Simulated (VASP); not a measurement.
OSZICAR of a VASP run on Hf₃₂HO₆₄:

OSZICAR:
```
...
RMM:   4    -0.972593256499E+03    0.55963E-06   -0.97468E-06   719   0.509E-03
  67 F= -.97259326E+03 E0= -.97259326E+03  d E =-.105087E-03  mag=     1.0000
       N       E                     dE             d eps       ncg     rms          rms(c)
DAV:   1    -0.972593260999E+03   -0.39409E-05   -0.15621E-03  1440   0.833E-02    0.107E-02
RMM:   2    -0.972593264168E+03   -0.31686E-05   -0.36305E-05   860   0.117E-02    0.487E-03
RMM:   3    -0.972593264305E+03   -0.13782E-06   -0.43944E-06   707   0.350E-03    0.324E-03
RMM:   4    -0.972593264347E+03   -0.41495E-07   -0.15226E-06   470   0.182E-03
  68 F= -.97259326E+03 E0= -.97259326E+03  d E =-.112936E-03  mag=     1.0000
       N       E                     dE             d eps       ncg     rms          rms(c)
DAV:   1    -0.972593334022E+03   -0.69717E-04   -0.10669E-02  1248   0.217E-01    0.285E-02
RMM:   2    -0.972593352898E+03   -0.18876E-04   -0.22820E-04  1232   0.296E-02    0.121E-02
RMM:   3    -0.972593353102E+03   -0.20394E-06   -0.28521E-05   800   0.863E-03    0.708E-03
RMM:   4    -0.972593352941E+03    0.16113E-06   -0.77526E-06   719   0.411E-03
  69 F= -.97259335E+03 E0= -.97259335E+03  d E =-.885942E-04  mag=     1.0000
       N       E                     dE             d eps       ncg     rms          rms(c)
DAV:   1    -0.972593363218E+03   -0.10116E-04   -0.16326E-03  1264   0.847E-02    0.112E-02
RMM:   2    -0.972593366514E+03   -0.32963E-05   -0.38218E-05   901   0.120E-02    0.511E-03
RMM:   3    -0.972593366634E+03   -0.11949E-06   -0.48494E-06   717   0.362E-03    0.321E-03
RMM:   4    -0.972593366695E+03   -0.60943E-07   -0.18615E-06   554   0.189E-03
  70 F= -.97259337E+03 E0= -.97259337E+03  d E =-.102348E-03  mag=     1.0000
       N       E                     dE             d eps       ncg     rms          rms(c)
DAV:   1    -0.972593357121E+03    0.95122E-05   -0.64786E-03  1248   0.169E-01    0.222E-02
RMM:   2    -0.972593368836E+03   -0.11715E-04   -0.14058E-04  1232   0.232E-02    0.951E-03
RMM:   3    -0.972593368954E+03   -0.11773E-06   -0.16682E-05   748   0.679E-03    0.558E-03
RMM:   4    -0.972593368970E+03   -0.15774E-07   -0.55314E-06   718   0.334E-03
  71 F= -.97259337E+03 E0= -.97259337E+03  d E =-.104623E-03  mag=     1.0000
       N       E                     dE             d eps       ncg     rms          rms(c)
DAV:   1    -0.972593370516E+03   -0.15614E-05   -0.17042E-03  1280   0.871E-02    0.117E-02
RMM:   2    -0.972593373100E+03   -0.25842E-05   -0.33743E-05   835   0.115E-02    0.491E-03
RMM:   3    -0.972593372847E+03    0.25235E-06   -0.27704E-06   699   0.319E-03    0.260E-03
RMM:   4    -0.972593372720E+03    0.12763E-06   -0.75992E-07   429   0.155E-03
  72 F= -.97259337E+03 E0= -.97259337E+03  d E =-.108373E-03  mag=     1.0000
       N       E                     dE             d eps       ncg     rms          rms(c)
DAV:   1    -0.972593423490E+03   -0.50643E-04   -0.12280E-02  1240   0.233E-01    0.301E-02
RMM:   2    -0.972593444418E+03   -0.20928E-04   -0.25458E-04  1232   0.314E-02    0.128E-02
RMM:   3    -0.972593444222E+03    0.19591E-06   -0.29707E-05   807   0.904E-03    0.724E-03
RMM:   4    -0.972593443940E+03    0.28197E-06   -0.82872E-06   719   0.427E-03
  73 F= -.97259344E+03 E0= -.97259344E+03  d E =-.712205E-04  mag=     1.0000
       N       E                     dE             d eps       ncg     rms          rms(c)
DAV:   1    -0.972593447367E+03   -0.31447E-05   -0.67647E-04  1440   0.543E-02    0.715E-03
RMM:   2    -0.972593448863E+03   -0.14966E-05   -0.16803E-05   710   0.791E-03    0.347E-03
RMM:   3    -0.972593448958E+03   -0.94253E-07   -0.22931E-06   676   0.239E-03    0.227E-03
RMM:   4    -0.972593448984E+03   -0.26012E-07   -0.72564E-07   323   0.133E-03
  74 F= -.97259345E+03 E0= -.97259345E+03  d E =-.762640E-04  mag=     1.0000
       N       E                     dE             d eps       ncg     rms          rms(c)
DAV:   1    -0.972593506886E+03   -0.57928E-04   -0.12951E-02  1240   0.239E-01    0.302E-02
RMM:   2    -0.972593529985E+03   -0.23099E-04   -0.27200E-04  1232   0.323E-02    0.128E-02
RMM:   3    -0.972593530594E+03   -0.60906E-06   -0.34121E-05   822   0.938E-03    0.756E-03
RMM:   4    -0.972593530454E+03    0.14036E-06   -0.79052E-06   717   0.424E-03
  75 F= -.97259353E+03 E0= -.97259353E+03  d E =-.814699E-04  mag=     1.0000
       N       E                     dE             d eps       ncg     rms          rms(c)
DAV:   1    -0.972593540837E+03   -0.10243E-04   -0.21329E-03  1264   0.968E-02    0.123E-02
RMM:   2    -0.972593545055E+03   -0.42173E-05   -0.48279E-05  1014   0.135E-02    0.554E-03
RMM:   3    -0.972593545229E+03   -0.17460E-06   -0.60520E-06   716   0.406E-03    0.350E-03
RMM:   4    -0.972593545322E+03   -0.92514E-07   -0.22933E-06   603   0.206E-03
  76 F= -.97259355E+03 E0= -.97259355E+03  d E =-.963381E-04  mag=     1.0000
       N       E                     dE             d eps       ncg     rms          rms(c)
DAV:   1    -0.972593593125E+03   -0.47896E-04   -0.12147E-02  1240   0.230E-01    0.312E-02
RMM:   2    -0.972593613485E+03   -0.20359E-04   -0.26646E-04  1232   0.319E-02    0.140E-02
RMM:   3    -0.972593613525E+03   -0.40585E-07   -0.37952E-05   843   0.948E-03    0.830E-03
RMM:   4    -0.972593613134E+03    0.39130E-06   -0.94592E-06   719   0.462E-03
  77 F= -.97259361E+03 E0= -.97259361E+03  d E =-.678123E-04  mag=     1.0000
       N       E                     dE             d eps       ncg     rms          rms(c)
DAV:   1    -0.972593613462E+03    0.63905E-07   -0.46899E-06   888   0.323E-03    0.206E-03
RMM:   2    -0.972593613586E+03   -0.12426E-06   -0.12777E-06   473   0.199E-03    0.142E-03
RMM:   3    -0.972593613595E+03   -0.92623E-08   -0.14020E-07   221   0.113E-03    0.848E-04
RMM:   4    -0.972593613592E+03    0.35216E-08    0.00000E+00   144   0.107E-03
  78 F= -.97259361E+03 E0= -.97259361E+03  d E =-.682697E-04  mag=     1.0000
       N       E                     dE             d eps       ncg     rms          rms(c)
DAV:   1    -0.972593654615E+03   -0.41020E-04   -0.11359E-02  1240   0.223E-01    0.292E-02
RMM:   2    -0.972593674519E+03   -0.19904E-04   -0.23873E-04  1232   0.303E-02    0.126E-02
RMM:   3    -0.972593674766E+03   -0.24734E-06   -0.29102E-05   805   0.878E-03    0.735E-03
RMM:   4    -0.972593674612E+03    0.15387E-06   -0.75043E-06   718   0.414E-03
  79 F= -.97259367E+03 E0= -.97259367E+03  d E =-.610207E-04  mag=     1.0000
       N       E                     dE             d eps       ncg     rms          rms(c)
DAV:   1    -0.972593676485E+03   -0.17192E-05   -0.53517E-04  1344   0.480E-02    0.652E-03
RMM:   2    -0.972593677704E+03   -0.12189E-05   -0.13686E-05   708   0.715E-03    0.326E-03
RMM:   3    -0.972593677779E+03   -0.74440E-07   -0.18365E-06   624   0.217E-03    0.213E-03
RMM:   4    -0.972593677807E+03   -0.28318E-07   -0.67969E-07   338   0.135E-03
  80 F= -.97259368E+03 E0= -.97259368E+03  d E =-.642155E-04  mag=     1.0000
       N       E                     dE             d eps       ncg     rms          rms(c)
DAV:   1    -0.972593733574E+03   -0.55795E-04   -0.10111E-02  1240   0.210E-01    0.274E-02
RMM:   2    -0.972593750609E+03   -0.17034E-04   -0.21270E-04  1232   0.286E-02    0.117E-02
RMM:   3    -0.972593750648E+03   -0.39698E-07   -0.27080E-05   794   0.839E-03    0.696E-03
RMM:   4    -0.972593750464E+03    0.18455E-06   -0.77284E-06   719   0.404E-03
  81 F= -.97259375E+03 E0= -.97259375E+03  d E =-.726566E-04  mag=     1.0000
       N       E                     dE             d eps       ncg     rms          rms(c)
DAV:   1    -0.972593752459E+03   -0.18110E-05   -0.57337E-04  1440   0.497E-02    0.665E-03
RMM:   2    -0.972593753716E+03   -0.12565E-05   -0.14430E-05   703   0.733E-03    0.333E-03
RMM:   3    -0.972593753793E+03   -0.77169E-07   -0.19952E-06   631   0.223E-03    0.222E-03
RMM:   4    -0.972593753813E+03   -0.20285E-07   -0.68639E-07   311   0.133E-03
  82 F= -.97259375E+03 E0= -.97259375E+03  d E =-.760061E-04  mag=     1.0000
       N       E                     dE             d eps       ncg     rms          rms(c)
DAV:   1    -0.972593790624E+03   -0.36831E-04   -0.92156E-03  1240   0.202E-01    0.252E-02
RMM:   2    -0.972593806849E+03   -0.16225E-04   -0.18921E-04  1232   0.270E-02    0.102E-02
RMM:   3    -0.972593807240E+03   -0.39135E-06   -0.22629E-05   780   0.782E-03    0.604E-03
RMM:   4    -0.972593807224E+03    0.15876E-07   -0.59232E-06   715   0.354E-03
  83 F= -.97259381E+03 E0= -.97259381E+03  d E =-.534113E-04  mag=     1.0000
       N       E                     dE             d eps       ncg     rms          rms(c)
DAV:   1    -0.972593812031E+03   -0.47903E-05   -0.27435E-03  1248   0.110E-01    0.136E-02
RMM:   2    -0.972593817125E+03   -0.50941E-05   -0.58615E-05  1090   0.150E-02    0.578E-03
RMM:   3    -0.972593817291E+03   -0.16680E-06   -0.70773E-06   717   0.445E-03    0.366E-03
RMM:   4    -0.972593817386E+03   -0.94144E-07   -0.26392E-06   623   0.218E-03
  84 F= -.97259382E+03 E0= -.97259382E+03  d E =-.635725E-04  mag=     1.0000
       N       E                     dE             d eps       ncg     rms          rms(c)
DAV:   1    -0.972593849298E+03   -0.32006E-04   -0.75604E-03  1240   0.183E-01    0.232E-02
RMM:   2    -0.972593862721E+03   -0.13424E-04   -0.15938E-04  1232   0.248E-02    0.953E-03
RMM:   3    -0.972593863008E+03   -0.28685E-06   -0.19701E-05   766   0.722E-03    0.572E-03
RMM:   4    -0.972593862992E+03    0.15869E-07   -0.55591E-06   719   0.338E-03
  85 F= -.97259386E+03 E0= -.97259386E+03  d E =-.456069E-04  mag=     1.0000
```

### Question
Which electronic solver shows in the log?

### Answer
Each ionic step opens with blocked Davidson (DAV) and goes on with RMM-DIIS (RMM), the mix that ALGO = Fast gives. The INCAR had ALGO = Fast.

### Question
How was spin treated?

### Answer
Collinear spin (ISPIN = 2): the summary line carries one mag value, 1.00 μB in the cell.

### Question
Can the final energy be trusted as converged?

### Answer
Self-consistency was reached. It stopped with EDIFF = 1E-5, NELM = 100, NSW = 120 and EDIFFG = -0.03 after 85 ionic steps (PBE GGA, plane waves, VASP's PBE PAW potentials (set 64)).  The supercell is sampled at Γ alone, which is coarse: total energies, pressure and levels can be off, energies of defects by several tenths of an eV.

The cell is a supercell with a defect, built from HfO2 (fluorite, the high-temperature cubic form, which is unstable at 0 K; the monoclinic form is the stable one): H_i, a hydrogen interstitial. The cell was held cubic, but the oxygens relaxed off their fluorite sites, so the energy isn't that of a defect in ideal fluorite. The total moment is imposed (NUPDOWN), so this need not be the lowest spin state.
